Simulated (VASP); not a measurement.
Input of a VASP 6.6.1 run:

Contents of INCAR:

```
PREC = Accurate ; ENCUT = 520
EDIFF = 1E-6 ; ISMEAR = 1
SIGMA = 0.121 ; LREAL = F
LASPH = T ; NELM = 80
ALGO = Fast ; ISIF = 2
LWAVE = F ; LCHARG = F
GGA = PE ; NBANDS = 46
```

The input KPOINTS:

```
regular mesh
0
Gamma
  4 4 2
```

The input POSCAR:

```
RbZn3CdP3
1.0
    4.1352310000      0.0018990000      0.0412540000
    0.0018990000      4.1566360000     -0.0050840000
    0.1023300000     -0.0126100000     10.3926870000
Rb Zn Cd P
1 3 1 3
Direct
    1.0347082403      0.9875272800      0.5091478012
   -0.0116432658      0.5336556322      0.1595639738
    0.9735902293      0.4931767413      0.8507569620
    0.4461267610      1.0074948125      0.8491992100
    0.5131295688      0.9934757608      0.1522240768
    0.5218940348      0.4684254751      0.2861435410
    0.4578892430      0.4711558722      0.7203799743
    1.0270627512     -0.0386334528      0.9835203486
```

Potentials or basis: VASP PAW PBE potentials, release 64 (Rb_sv, Zn, Cd, P).

Run with:

```bash
$ cat potpaw_PBE.64/Rb_sv/POTCAR potpaw_PBE.64/Zn/POTCAR potpaw_PBE.64/Cd/POTCAR potpaw_PBE.64/P/POTCAR > POTCAR
$ mpirun -np 1 vasp_std > vasp.out
```

Predict the largest force.

1.830 eV/Å.

Predict the pressure.

3.2 GPa.

Predict the band gap on the k mesh.

0.48 eV, direct.

Stress tensor (GPa, compression positive):
```
 2.98  0.00 -2.86
 0.00  4.22  0.99
-2.86  0.99  2.34
```

As with any semilocal functional, this PBE gap is likely too small.

The PBE single point behind this (8 atoms in its input) took 1.8 min on one MPI rank of Intel Xeon 6975P-C (Granite Rapids). The host was shared, so the time is rough.
